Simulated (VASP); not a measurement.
Calculation: LDA (Ceperley-Alder, Perdew-Zunger), VASP's LDA PAW potentials (set 64) (plane waves; VASP).

VASP input:

**KPOINTS**
```
k-points along high-symmetry lines
10
Line-mode
Reciprocal
  0.000000   0.000000   0.000000 ! GAMMA
 -0.000000   0.500000   0.000000 ! M

 -0.000000   0.500000   0.000000 ! M
 -0.333333   0.666667   0.000000 ! K

 -0.333333   0.666667   0.000000 ! K
  0.000000   0.000000   0.000000 ! GAMMA

  0.000000   0.000000   0.000000 ! GAMMA
  0.000000   0.000000   0.500000 ! A

  0.000000   0.000000   0.500000 ! A
 -0.000000   0.500000   0.500000 ! L

 -0.000000   0.500000   0.500000 ! L
 -0.333333   0.666667   0.500000 ! H

 -0.333333   0.666667   0.500000 ! H
  0.000000   0.000000   0.500000 ! A

 -0.000000   0.500000   0.500000 ! L
 -0.000000   0.500000   0.000000 ! M

 -0.333333   0.666667   0.500000 ! H
 -0.333333   0.666667   0.000000 ! K
```

### INCAR
```
LASPH  =  .TRUE.   ! aspherical one-centre terms
LREAL  =  .FALSE.   ! projection in real space or not
PREC  =  Accurate
LORBIT  =  11
ENCUT  =  400   ! plane-wave cut-off (eV)
ISMEAR  =  0
LCHARG  =  .FALSE.
SYSTEM  =  Y
ALGO  =  Normal   ! blocked Davidson
SIGMA  =  0.05   ! width (eV)
LMAXMIX  =  4   ! l cut-off of mixed one-centre charges
LWAVE  =  .FALSE.
ICHARG  =  11   ! fixed density
EDIFF  =  1E-7
NELM  =  100   ! most electronic steps
```

### POSCAR
```
Y
1
    1.7752141097    -3.0747612858    -0.0000000000
    1.7752141097     3.0747612858     0.0000000000
    0.0000000000     0.0000000000     5.4691249284
Y
2
Direct
  0.3333330000   0.6666670000   0.2500000000
  0.6666670000   0.3333330000   0.7500000000
```

POTCAR, in this order: Y_sv (LDA.64 set). Program: vasp_std. Read from the step before: CHGCAR.

The run wrote:

### OSZICAR
```
       N       E                     dE             d eps       ncg     rms          rms(c)
DAV:   1     0.785909599925E+02    0.78591E+02   -0.10427E+04  2716   0.117E+03
DAV:   2    -0.690893681996E+01   -0.85500E+02   -0.84285E+02  3390   0.257E+02
DAV:   3    -0.140520219328E+02   -0.71431E+01   -0.70120E+01  5006   0.449E+01
DAV:   4    -0.141930885719E+02   -0.14107E+00   -0.14096E+00  3127   0.713E+00
DAV:   5    -0.141965126922E+02   -0.34241E-02   -0.34234E-02  3854   0.852E-01
DAV:   6    -0.141965649837E+02   -0.52291E-04   -0.52292E-04  3302   0.105E-01
DAV:   7    -0.141965667911E+02   -0.18075E-05   -0.18069E-05  4120   0.157E-02
DAV:   8    -0.141965668245E+02   -0.33342E-07   -0.33884E-07  2888   0.200E-03
   1 F= -.14196567E+02 E0= -.14192981E+02  d E =-.717089E-02
```

OUTCAR:
```
 val. band max:        3.3798099498   @ k =  -0.0370   0.5185   0.5000

 cond. band min:       3.3961600727   @ k =   0.0000   0.3889   0.0000



 k-point     1 :       0.0000    0.0000    0.0000
  band No.  band energies     occupation
      1     -38.9339      2.00000
      2     -38.8125      2.00000
      3     -19.4834      2.00000
      4     -18.8231      2.00000
      5     -18.8231      2.00000
      6     -18.6894      2.00000
      7     -18.6894      2.00000
      8     -18.6255      2.00000
      9      -1.5055      2.00000
     10       1.2977      2.00000
     11       4.7291      0.00000
     12       5.0435      0.00000
     13       5.0435      0.00000
     14       5.5570      0.00000
     15       5.7594      0.00000

 k-point     2 :       0.0000    0.0556    0.0000
  band No.  band energies     occupation
      1     -38.9316      2.00000
      2     -38.8118      2.00000
      3     -19.4757      2.00000
      4     -18.8381      2.00000
      5     -18.8284      2.00000
      6     -18.7055      2.00000
      7     -18.6910      2.00000
      8     -18.6294      2.00000
      9      -1.4323      2.00000
     10       1.3653      2.00000
     11       4.6255      0.00000
     12       4.8449      0.00000
     13       5.1112      0.00000
     14       5.6733      0.00000
     15       5.7158      0.00000

 k-point     3 :       0.0000    0.1111    0.0000
  band No.  band energies     occupation
      1     -38.9248      2.00000
      2     -38.8098      2.00000
      3     -19.4532      2.00000
      4     -18.8815      2.00000
      5     -18.8436      2.00000
      6     -18.7511      2.00000
      7     -18.6960      2.00000
      8     -18.6411      2.00000
      9      -1.2179      2.00000
     10       1.5577      2.00000
     11       4.3423      0.00000
     12       4.4738      0.00000
     13       5.3126      0.00000
     14       5.4693      0.00000
     15       5.8310      0.00000

...
```

The density is held fixed in this step, so its total energy and stress have no physical meaning.

The crystal is Y in the hcp structure, a metal: the "band max" and "band min" printed are only the levels nearest the Fermi level at the sampled k-points, and no gap lies between them. It was relaxed first, which changed the volume by -10 %.
